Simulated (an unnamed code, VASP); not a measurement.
# WS2: VASP beside the unnamed code

Wanted: the spread between two codes on one cell, functional and k mesh. The cell is taken from a series of runs on this material, whose earlier steps may have relaxed, scaled, displaced or heated it; both programs get it as it stands.

Main program and level: unnamed code; plane waves, with VASP 6.6.1 beside it; PBEsol.

## (1) Set-up

The cell holds 3 atoms: 1 W and 2 S. Its edges and angles: a = 3.146 Å, b = 3.075 Å, c = 30.000 Å, α = 90.0°, β = 90.0°, γ = 120.8°. Vacuum lies along c.

## (2) the unnamed code: zone-centre phonons, PBEsol, pair 1

The unnamed code runs on its PAW soft_1 files.

Second derivatives magnify differences that forces hide, and they need a tight electronic threshold.

Input file input.yaml:

```yaml
crystal:
  lattice:
    - [3.1458467052, 0.0, 0.0]
    - [-1.5729233526, 2.6426516682, 0.0]
    - [0.0, 0.0, 30.0]
  atoms:
    - { symbol: W, position: [0.3319844028, 0.6639688057, 0.3333333333] }
    - { symbol: S, position: [0.6673411319, 0.3346822639, 0.3861432848] }
    - { symbol: S, position: [0.6673411319, 0.3346822639, 0.2805233819] }
  periodic: [true, true, false]
kpoints:
  mp_grid: { grid: [12, 12, 1] }
hamiltonian:
  xc: pbesol
  pseudopotentials: { kind: paw, paw: { folder: soft_1 }, xc_functional: pbe }
scf:
  occupations: { method: fixed }
output:
  eigenvalues: true
phonons:
  method: dfpt
```

On the command line:

```
$ dft run input.yaml --threads 4 --pin off --max-ram 16384MiB --backend cpu --events-out ev --progress --plain --runs-dir out
```

Numbers of over 12 decimals in the logs are rounded to 6 here.

The program printed:

```text
zone centre: on kpoints.mp_grid the ground state, and the responses unless they are solved on pairs of k-points, stand on 43 of the mesh's 144 k-points, reduced under 2 symmetry operations, with k and −k counted as one. Each operation leaves every solved displacement unchanged or reverses it
Engine: dft, aarch64-unknown-linux-gnu
Pseudopotentials: kind: paw
Pseudopotential: W, paw, valence charge 14, recommended cutoff 420 eV (normal), soft_1/W.paw
Pseudopotential: S, paw, valence charge 6, recommended cutoff 420 eV (normal), soft_1/S.paw
Functional definition: PBEsol
  exchange = pbesol_x
  correlation = pbesol_c
Crystal: 3 atoms, lattice volume = 249.401 Å³
Basis set: ecut = 420 eV, 4841 PW (Γ), exchange–correlation on 48×48×432 points (8 copies of the dense FFT grid, shifted against one another)
Bands: 17, of which v1, the nominal top of the filled ones, is band 13 counted from 1 (12 counted from 0)
Symmetry: 4 space group operations
k-points: 43 of 144 (irreducible under 2 space group operations, time reversal used)
Non-local potential: W, projectors of the file, l = 0: 3, l = 1: 2, l = 2: 2, l = 3: 1
Non-local potential: S, projectors of the file, l = 0: 2, l = 1: 2, l = 2: 1
PAW form: soft (Blöchl's): semilocal exchange-correlation on the pseudo side does not see the compensation charge
PAW frozen core: W, regenerated for the run's functional, and the local potential with it (the file was generated under x = pbe(κ = 0.804, μ = 0.219515), c = pbe(β = 0.066725))
PAW frozen core: S, regenerated for the run's functional, and the local potential with it (the file was generated under x = pbe(κ = 0.804, μ = 0.219515), c = pbe(β = 0.066725))
PAW one-centre angular grid: W, 590 points (default); XC on 64 Gauss nodes
PAW one-centre angular grid: S, 110 points (default); XC on 64 Gauss nodes
Initial density: superposition of atomic densities (neutral atoms: chi_scale 0, normalization atom)
Initial wavefunctions: pseudopotential atomic-orbital guess
Functional: x = pbesol(κ = 0.804, μ = 0.123457), c = pbesol(β = 0.046)
SCF iter   1: F=—  HF=-12030.483895 eV  |F-HF|=—  |Δ(HF+E_count)|=         —  Δρ=2.04e-2  dr2=1.32e0  ethr=3.10e-3  ⟨swp⟩=7.4  Hψ=5374  notcnv=0  defer=69
preconditioner: auto → none  [insulator: Δε(μ)=2.063 eV  Ē_g=9.232 eV  n_scr=16 (ndim 8)  ℏωp=10.0 eV  f_vac=0.758  ε∞_Penn≈2.2]
SCF iter   2: F=—  HF=-12030.075368 eV  |F-HF|=—  |Δ(HF+E_count)|=   4.09e-1  Δρ=8.42e-3  dr2=2.17e-1  ethr=3.10e-3  ⟨swp⟩=4.6  Hψ=2407  notcnv=0  defer=77
SCF iter   3: F=—  HF=-12030.092205 eV  |F-HF|=—  |Δ(HF+E_count)|=   1.68e-2  Δρ=6.97e-3  dr2=3.84e-1  ethr=8.35e-4  ⟨swp⟩=5.1  Hψ=1869  notcnv=0  defer=81
SCF iter   4: F=—  HF=-12030.034417 eV  |F-HF|=—  |Δ(HF+E_count)|=   5.78e-2  Δρ=3.44e-3  dr2=2.51e-2  ethr=8.35e-4  ⟨swp⟩=4.1  Hψ=1641  notcnv=0  defer=83
SCF iter   5: F=—  HF=-12030.030330 eV  |F-HF|=—  |Δ(HF+E_count)|=   4.09e-3  Δρ=5.75e-4  dr2=1.17e-3  ethr=9.65e-5  ⟨swp⟩=3.5  Hψ=1486  notcnv=0  defer=86
SCF iter   6: F=—  HF=-12030.030234 eV  |F-HF|=—  |Δ(HF+E_count)|=   9.62e-5  Δρ=1.14e-4  dr2=2.23e-5  ethr=4.49e-6  ⟨swp⟩=3.9  Hψ=1918  notcnv=0  defer=86
SCF iter   7: F=—  HF=-12030.030235 eV  |F-HF|=—  |Δ(HF+E_count)|=   7.43e-7  Δρ=2.62e-5  dr2=1.09e-6  ethr=8.58e-8  ⟨swp⟩=3.5  Hψ=1596  notcnv=0  defer=86
SCF iter   8: F=—  HF=-12030.030224 eV  |F-HF|=—  |Δ(HF+E_count)|=   1.07e-5  Δρ=7.58e-6  dr2=1.53e-7  ethr=4.18e-9  ⟨swp⟩=3.7  Hψ=1706  notcnv=0  defer=86
SCF iter   9: F=—  HF=-12030.030224 eV  |F-HF|=—  |Δ(HF+E_count)|=   2.77e-8  Δρ=1.82e-6  dr2=6.51e-9  ethr=5.87e-10  ⟨swp⟩=3.5  Hψ=1406  notcnv=0  defer=86
SCF iter  10: F=—  HF=-12030.030224 eV  |F-HF|=—  |Δ(HF+E_count)|=  3.00e-10  Δρ=3.59e-7  dr2=2.63e-10  ethr=2.51e-11  ⟨swp⟩=3.5  Hψ=1759  notcnv=0  defer=86
SCF iter  11: F=-12030.030224 eV  HF=-12030.030224 eV  |F-HF|=5.46e-12  |Δ(HF+E_count)|=  6.73e-11  Δρ=4.36e-8  dr2=3.43e-12  ethr=1.00e-12  ⟨swp⟩=23.0  Hψ=9424  notcnv=0
SCF 1 converged in 11 iterations: F = -12030.030224 eV  dr2 = 3.43e-12
  greatest PAW one-centre occupation: 0.999 electrons in one spin orbital (limit 2), on the W atom at site 0 (counted from 0), in its partial waves of l = 0
DFPT response loops at Γ: preconditioner auto → none (the input reference at scf.mixing.eps_inf says where Resta's filter doesn't serve); β = 0.50; Broyden in place of MSR1
SCF converged after 11 iterations
Free energy (F): -12030.030224 eV
Harris-Foulkes:  -12030.030224 eV  (|F-HF|=5.46e-12)
Internal energy: -12030.030224 eV  (E = F + TS)
E sigma→0 (E₀):  -12030.030224 eV
Fermi energy:    -5.669060 eV
--- Per-component energies (eV) ---
  E_band       = -622.208071
  E_kinetic    = 636.794599
  E_local      = -46092.717721  (includes V_loc(G=0)·N_el)
  E_nonlocal   = 46.919505
  E_hartree    = 22684.392944
  E_xc         = -443.453425
  E_vxc        = -398.271366  (∫ρ·V_xc dr)
  E_paw        = -9635.845226  (= ΣΔE_a)
  E_vpaw       = -183.719034  (= ΣTr[D̂ρ^β])
  E_aug_tail   = 0.000153  (compensation charges beyond the density's cutoff)
  E_ewald      = 20773.533190
  E_core_change = 0.345757  (= ΣΔE_core)
  E_smearing   = -0.000000  (= −TS)
  E_closure    = -0.000000  (closes the sum)
  Σ components = -12030.030224   (vs F -12030.030224, Δ=0.00e0)
--- Band table (eV; the first three rows and the last of 43) ---
  k-point 0: bands = [... 9 lower, -8.0570, -7.2245, -6.9837, -6.0180, -2.6526, -2.6090, -2.4684, -2.2798]
  k-point 1: bands = [... 9 lower, -8.3504, -7.4434, -6.9137, -6.0347, -2.7321, -2.6384, -2.6308, -2.4090]
  k-point 2: bands = [... 9 lower, -8.1284, -7.9432, -7.0334, -6.1917, -3.2238, -2.9823, -2.6992, -1.8753]
  k-point 42: bands = [... 9 lower, -9.3692, -9.1867, -7.7268, -6.1792, -3.1809, -2.2519, -2.2226, -0.2241]
--- Phonons (Γ-DFPT): 6 representative perturbations + reference, on 43 of 144 k-points (Σ response iterations 24) ---
  k mesh reduced under 2 symmetry operations, with k and −k counted as one. Each operation leaves every solved displacement unchanged or reverses it
  ASR residual: 6.871e-5 → 0.000e0 eV/Å²; symmetrization residual: 8.415e-6 eV/Å²
  ASR residual per site (eV/Å²): 6.87e-5 1.66e-5 1.66e-5
  Γ frequencies (cm⁻¹): 0.00 0.00 0.00 296.05 300.26 356.86 363.53 419.03 444.66
  non-analytic LO–TO correction: not included (Born effective charges unavailable; polar crystals: no LO–TO splitting at Γ)
```

Elapsed: 35 s, on 4 threads of Arm Neoverse V2, shared host; peak memory 1 GiB.

(Part 1 of 3 ends here.)

[Lines on the potential files, build, host, timing and source positions are cut from VASP's logs without a mark.]

[Logs are printed without paths, hosts, clocks, repeated set-up lines and the standing remarks that a program may print on its own settings, such as how far it seeks lower states.]

[Hosts, paths, dates, database ids (printed as entryN), source tags and the programs' standing remarks are cut or masked in the printed files.]

[VASP runs that did not converge can be left out without a line of their own.]
